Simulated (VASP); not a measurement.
Here is a VASP 6.6.1 calculation.

Contents of INCAR:

```
SYSTEM = PtF2
ALGO = Fast
EDIFF = 1E-6
ENCUT = 520
ISIF = 2
ISMEAR = 0
ISPIN = 2
LASPH = .True.
LCHARG = .False.
LDAU = .True.
LDAUJ = 0 0
LDAUL = 2 -1
LDAUPRINT = 1
LDAUTYPE = 2
LDAUU = 4 0
LMAXMIX = 4
LORBIT = 11
LREAL = .False.
LWAVE = .False.
MAGMOM = 0.5 0 0
NBANDS = 23
NELM = 80
NUPDOWN = 4
PREC = Accurate
SIGMA = 0.05
```

File KPOINTS:

```
k-points
0
Gamma
  6 6 6
  0 0 0
```

Contents of POSCAR:

```
PtF2
1.0
    0.0000000000      2.5525506100      2.5525506100
    2.5525506100      0.0000000000      2.5525506100
    2.5525506100      2.5525506100      0.0000000000
Pt F
1 2
Direct
    0.0000000000      0.0000000000      0.0000000000
    0.2500000000      0.2500000000      0.2500000000
    0.7500000000      0.7500000000      0.7500000000
```

Potentials or basis: VASP PAW LDA potentials, release 64 (Pt, F).

The run is started by

```console
$ cat potpaw_LDA.64/Pt/POTCAR potpaw_LDA.64/F/POTCAR > POTCAR
$ mpirun -np 1 vasp_std > vasp.out
```

**Question.** Estimate the pressure.

**Answer.** 46.2 GPa.

Eigenvalues of the final occupation matrices:
| site | spin | trace | eigenvalues |
| --- | --- | --- | --- |
| site 1 d | 1 | 4.97 | 0.96 0.96 1.02 1.02 1.02 |
| site 1 d | 2 | 2.58 | 0.23 0.23 0.23 0.95 0.95 |

Caveat: the moment is held away from its start; the pressure on the cell as given is tens of GPa; the total moment is fixed, so each spin has its own Fermi level. Spin-orbit coupling is left out, which matters for the levels of Pt.

Time and hardware: the LDA+U single point behind this (3 atoms in its input) took 44 s on one MPI rank of AMD EPYC 7R13 (Zen 3). The host was shared, so the time is rough.
